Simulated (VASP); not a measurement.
A cell of Se (trig) near equilibrium:

```
Se
1.0
    2.02164    -3.50159     0.00000
    2.02164     3.50159     0.00000
    0.00000     0.00000     5.12659
Se
3
Direct
  0.00000   0.24832   0.66667
  0.75168   0.75168   0.00000
  0.24832   0.00000   0.33333
```

Method: PBEsol GGA, VASP's PBE PAW potentials (set 64) (plane waves; VASP 6.6.1).

Without a dispersion term in the relaxation, distances and binding between the weakly bound layers, chains or molecules are unreliable, and so is what depends on them.

```
run               ΔE (meV/atom)   σxx   σyy   σzz  largest shear component, with its sign (GPa)  largest force (eV/Å)  gap (eV)
----------------  -------------  ----  ----  ----  --------------------------------------------  --------------------  --------
as it is                    0.0  0.04  0.04  0.00                                          0.00                 0.018      0.44
after one change            5.9  2.59  1.00  2.10                                         -0.94                 0.318      0.32
```
Stress is in GPa, positive when the cell is compressed; gaps are those on the k-mesh, and 0.00 means metallic.

### Question
Which change was made?
A) biaxial strain of -1.0 % in the xz plane with the ions relaxed
B) isotropic strain of +1.5 % with the ions relaxed
C) shear strain γ_xz = -4.0 % with the ions relaxed
D) uniaxial strain of -3.0 % along x

### Answer
D, uniaxial strain of -3.0 % along x

The compound is Se in the trig structure.
